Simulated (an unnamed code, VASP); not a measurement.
# ZrSnSeS3 (1T-SnS2 under 1T-ZrSSe, AA) in two plane-wave programs, part 2 of 2

Wanted: the spread between two codes on one cell, functional and k mesh. Of the first pair: The structure shown is the start of the unnamed-code relaxation below; VASP solves that cell, so the two are compared at the walk's first step.

VASP 6.6.1 and the unnamed code.

So far: Set-up; the unnamed code: relaxation, PBE with D3(BJ); VASP: single point, PBE with D3(BJ), start cell, pair 1.

## Step 3: VASP: single point, PBE with D3(BJ), start cell, pair 1 (continued)

Level of this step: PBE with D3(BJ); plane waves and PAW (S, Sn_d, Se, Zr_sv) (VASP).

Numbers of over 12 decimals in the logs are rounded to 6 here.

From OUTCAR (step 3):

```text
ion  position               nearest neighbor table
   1  0.667  0.333  0.224-   4 2.33   4 2.33   4 2.33
   2  0.333  0.667  0.269-   4 2.33   4 2.33   4 2.33
   3  0.333  0.667  0.428-   6 2.64   6 2.64   6 2.64
   4  0.000  0.000  0.247-   1 2.33   1 2.33   1 2.33   2 2.33   2 2.33   2 2.33
   5  0.667  0.333  0.345-   6 2.79   6 2.79   6 2.79
   6  0.000  0.000  0.390-   3 2.64   3 2.64   3 2.64   5 2.79   5 2.79   5 2.79

  LATTYP: Found a hexagonal cell.
 ALAT       =     3.7200000000
 C/A-ratio  =    10.7889379032

 Subroutine GETGRP returns: Found  6 space group operations
 (whereof  6 operations were pure point group operations)

The static configuration has the point symmetry C_3v.

 Found     12 irreducible k-points:

   k-points           NKPTS =     12   k-points in BZ     NKDIM =     12   number of bands    NBANDS=     31

   dimension x,y,z NGX =    24 NGY =   24 NGZ =  270
   dimension x,y,z NGXF=    48 NGYF=   48 NGZF=  540

   ENCUT  =  400.0 eV  29.40 Ry    5.42 a.u.   6.07  6.07 65.45*2*pi/ulx,y,z

   NELECT =      50.0000    total number of electrons

 k-points in reciprocal lattice and weights: Automatic mesh
   0.00000000  0.00000000  0.00000000       0.012
   0.11111111 -0.00000000  0.00000000       0.074
   0.22222222  0.00000000  0.00000000       0.074
   0.33333333  0.00000000  0.00000000       0.074
   0.44444444  0.00000000  0.00000000       0.074
   0.11111111  0.11111111  0.00000000       0.074
   0.22222222  0.11111111  0.00000000       0.148
   0.33333333  0.11111111  0.00000000       0.148
   0.44444444  0.11111111  0.00000000       0.074
   0.22222222  0.22222222  0.00000000       0.074
   0.33333333  0.22222222  0.00000000       0.148
   0.33333333  0.33333333  0.00000000       0.025

 dipolmoment           0.000000      0.000000      0.023669 electrons x Angstroem

 average (electrostatic) potential at core
       1 -93.8525       2 -93.8664       3 -93.4533       4-109.8314       5 -59.9802
       6 -87.1087

 E-fermi :  -2.3458

 k-point     1 :       0.0000    0.0000    0.0000
  band No.  band energies     occupation
    ...
     21      -4.9298      2.00000
     22      -4.5582      2.00000
     23      -3.5498      2.00000
     24      -2.4990      1.91074
     25      -2.4990      1.91074
     26      -1.3998      0.00000
     27      -1.2973      0.00000
     28      -1.2973      0.00000
     29      -0.9195      0.00000
     30       0.6052      0.00000
    ...

 k-point     2 :       0.1111   -0.0000    0.0000
  band No.  band energies     occupation
    ...
     21      -4.5147      2.00000
     22      -3.9200      2.00000
     23      -3.3271      2.00000
     24      -3.2203      2.00000
     25      -2.8262      1.99987
     26      -1.3172      0.00000
     27      -0.9308      0.00000
     28      -0.7676      0.00000
     29      -0.6006      0.00000
     30       0.6920      0.00000
    ...

 k-point     3 :       0.2222    0.0000    0.0000
  band No.  band energies     occupation
    ...
     21      -4.6004      2.00000
     22      -3.8800      2.00000
     23      -3.6554      2.00000
     24      -3.2363      2.00000
     25      -3.0852      2.00000
     26      -1.6165      0.00000
     27      -0.4084      0.00000
     28      -0.3800      0.00000
     29      -0.1659      0.00000
     30       0.8324      0.00000
    ...

 Edisp (eV)   -1.82353

  Total      14.57070    14.57071     5.72859     0.00000     0.00000     0.00000
  in kB      48.53476    48.53478    19.08185     0.00000     0.00000     0.00000
  external pressure =       38.72 kB  Pullay stress =        0.00 kB

  energy-cutoff  :      400.00
  volume of cell :      480.99
      direct lattice vectors                 reciprocal lattice vectors
     3.720000000  0.000000000  0.000000000     0.268817204  0.155201661  0.000000000
    -1.860000000  3.221615000  0.000000000     0.000000000  0.310403323  0.000000000
     0.000000000  0.000000000 40.134849000     0.000000000  0.000000000  0.024916003

 POSITION                                       TOTAL-FORCE (eV/Angst)
 -----------------------------------------------------------------------------------
      1.86000      1.07387      9.00000         0.000000     -0.000000     -5.812771
     -0.00000      2.14774     10.81517         0.000000      0.000000      5.812802
     -0.00000      2.14774     17.16743        -0.000000      0.000000     -1.318736
      0.00000      0.00000      9.90758        -0.000000      0.000000      0.087130
      1.86000      1.07387     13.86517        -0.000000     -0.000000      1.265609
      0.00000      0.00000     15.63985        -0.000000      0.000000     -0.034035
 -----------------------------------------------------------------------------------
    total drift:                               -0.000000      0.000052      0.002549

  FREE ENERGIE OF THE ION-ELECTRON SYSTEM (eV)
  ---------------------------------------------------
  free  energy   TOTEN  =       -31.9553304055 eV

  energy  without entropy=      -31.9542868315  energy(sigma->0) =      -31.95480862

 vacuum level on the upper side and lower side of the slab         3.303         2.945

 total charge
# of ion       s       p       d       tot
------------------------------------------
    1        1.361   2.526   0.000   3.886
    2        1.362   2.521   0.000   3.883
    3        1.346   2.367   0.000   3.714
    4        1.024   1.387  10.363  12.773
    5        1.470   2.338   0.025   3.833
    6        2.161   6.001   1.384   9.546
--------------------------------------------------
tot          8.724  17.140  11.772  37.635

[... 3 further parts left out ...]
```

## Step 4: Side by side

Known differences besides the potentials themselves: the unnamed code cuts the interaction across the vacuum, VASP repeats the sheet with a dipole correction (LDIPOL); the data sets hold 60 valence electrons in the unnamed code (on its default PAW (the set named soft_2) files) and 50 in VASP; the cutoff is 420 eV in the unnamed code and 400 eV in VASP. Total energies have different zeros and are not compared.

Forces (eV/Å; atoms numbered as in POSCAR):

```tsv
atom	unnamed code x, y, z	VASP x, y, z
S1	0.000, 0.000, -5.832	0.000, 0.000, -5.813
S2	0.000, 0.000, 5.833	0.000, 0.000, 5.813
S3	0.000, 0.000, -1.327	0.000, 0.000, -1.319
Sn4	0.000, 0.000, 0.085	0.000, 0.000, 0.087
Se5	0.000, 0.000, 1.279	0.000, 0.000, 1.266
Zr6	0.000, 0.000, -0.038	0.000, 0.000, -0.034
```

The forces differ by 7.6 meV/Å r.m.s., which is 0.4 % of the r.m.s. force of 1.985 eV/Å (both taken over all components). Where the cell holds vacuum, a pressure given here is an average over it and none of the material.

## Step 5: unnamed code: relaxation, PBE with D3(BJ)

This run makes the geometry at which the two programs are then compared.

The structure compared here is the end of the unnamed-code relaxation.

This is the run of step 2 again, met here at its other cell.

## Step 6: VASP: single point, PBE with D3(BJ), relaxed cell, pair 2

The same cell, functional, mesh and smearing now go to VASP, with its own data sets.

Input file INCAR:

```
SYSTEM = ZrSnSeS3
PREC = Accurate
ENCUT = 400
EDIFF = 1E-06
NELM = 120
ISMEAR = -1
SIGMA = 0.05
LREAL = .FALSE.
ALGO = Normal
GGA = PE
IVDW = 12
NBANDS = 31
LASPH = .TRUE.
LORBIT = 11
LWAVE = .FALSE.
LCHARG = .FALSE.
ISIF = 2
LDIPOL = .TRUE.
IDIPOL = 3
DIPOL = 0.5 0.5 0.317
LVHAR = .TRUE.
GGA_COMPAT = .FALSE.
EFERMI = MIDGAP
NELMDL = -8
KPAR = 2
```

Input file POSCAR:

```
ZrSnSeS3
1.0
    3.6825559971      0.0000000000      0.0000000000
   -1.8412779986      3.1891870444      0.0000000000
    0.0000000000      0.0000000000     40.1348492432
S Sn Se Zr
3 1 1 1
Direct
    0.6666666667      0.3333333333      0.2072284747
    0.3333333333      0.6666666667      0.2808057265
    0.3333333333      0.6666666667      0.4276223751
    0.0000000000      0.0000000000      0.2440317970
    0.6666666667      0.3333333333      0.3513145911
    0.0000000000      0.0000000000      0.3924597552
```

Input file KPOINTS:

```
Automatic mesh
0
Gamma
9 9 1
0 0 0
```

PAW data sets: S, Sn_d, Se and Zr_sv (PBE family, release 64).

The run is started by

```bash
mpirun -np 2 vasp_std
```

What it wrote:

```text
[... set-up lines as in an earlier step ...]
 entering main loop
       N       E                     dE             d eps       ncg     rms          rms(c)
DAV:   1     0.419430228019E+03    0.41943E+03   -0.18732E+04   904   0.107E+03
DAV:   2     0.178518927478E+02   -0.40158E+03   -0.39360E+03  1006   0.285E+02
DAV:   3    -0.328465755079E+02   -0.50698E+02   -0.50401E+02  1067   0.114E+02
DAV:   4    -0.357785094211E+02   -0.29319E+01   -0.29230E+01  1272   0.256E+01
[...]
DAV:  26    -0.336591122828E+02   -0.32333E-05   -0.43217E-08   547   0.823E-04    0.235E-04
DAV:  27    -0.336591158253E+02   -0.35425E-05   -0.11172E-07   563   0.776E-04    0.348E-04
DAV:  28    -0.336591163285E+02   -0.50319E-06   -0.14532E-08   519   0.570E-04
   1 F= -.35456442E+02 E0= -.35456321E+02  d E =-.242942E-03
```

Parts of OUTCAR (step 6):

```text
 Edisp (eV)   -1.79733

  Total      -0.07817    -0.07817    -0.03314     0.00000     0.00000     0.00000
  in kB      -0.26570    -0.26570    -0.11266     0.00000     0.00000     0.00000
  external pressure =       -0.21 kB  Pullay stress =        0.00 kB

 POSITION                                       TOTAL-FORCE (eV/Angst)
 -----------------------------------------------------------------------------------
      1.84128      1.06306      8.31708         0.000000     -0.000000      0.004232
     -0.00000      2.12612     11.27010        -0.000000     -0.000000     -0.006293
     -0.00000      2.12612     17.16256         0.000000      0.000000      0.009904
      0.00000      0.00000      9.79418         0.000000     -0.000000     -0.001451
      1.84128      1.06306     14.09996        -0.000000      0.000000     -0.014323
      0.00000      0.00000     15.75131         0.000000      0.000000      0.007931
 -----------------------------------------------------------------------------------
    total drift:                               -0.000000     -0.000000     -0.000973

  FREE ENERGIE OF THE ION-ELECTRON SYSTEM (eV)
  ---------------------------------------------------
  free  energy   TOTEN  =       -35.4564423123 eV

  energy  without entropy=      -35.4561993702  energy(sigma->0) =      -35.45632084

[... 1 part as in an earlier step ...]

[... 2 further parts left out ...]
[key lines of the parts left out:]
E-fermi :  -2.3671
```

## Step 7: Comparison

What differs besides the data sets and the points named for the pairs above, as far as they apply: the data sets hold 60 valence electrons in the unnamed code (on its default PAW (the set named soft_2) files) and 50 in VASP. Total energies have different zeros and are not compared.

The two programs side by side:

```tsv
quantity	unnamed code	VASP	difference
gap on the k mesh (eV)	0.543	0.543	0.000
```

The largest component of a force difference here is 17 meV/Å. A gap on the mesh is an upper bound, since the band edges may lie between its points. Where the cell holds vacuum, a pressure given here is an average over it and none of the material.

## Step 8: Summary of results

| Quantity | Value |
| --- | --- |
| r.m.s. force difference (single point, PBE with D3(BJ), start cell, pair 1) | 0.38 % of the r.m.s. force |
| difference in gap on the k mesh (single point, PBE with D3(BJ), relaxed cell, pair 2) | -1.2e-4 eV |

In words: The r.m.s. force difference is 0.38 % of the r.m.s. force (single point, PBE with D3(BJ), start cell, pair 1), within the 3 % picked in this series as the mark of a large difference. The data sets hold unlike numbers of valence electrons (60 in the unnamed code and 50 in VASP), so part of the differences may come from the potentials. Such differences can come from data sets, numerical settings and the points named under the comparisons, not from the functional's error against experiment.

[Lines on the potential files, build, host, timing and source positions are cut from VASP's logs without a mark.]

[Logs are printed without paths, hosts, clocks, repeated set-up lines and the standing remarks that a program may print on its own settings, such as how far it seeks lower states.]

[Hosts, paths, dates, database ids (printed as entryN), source tags and the programs' standing remarks are cut or masked in the printed files.]

[VASP runs that did not converge can be left out without a line of their own.]
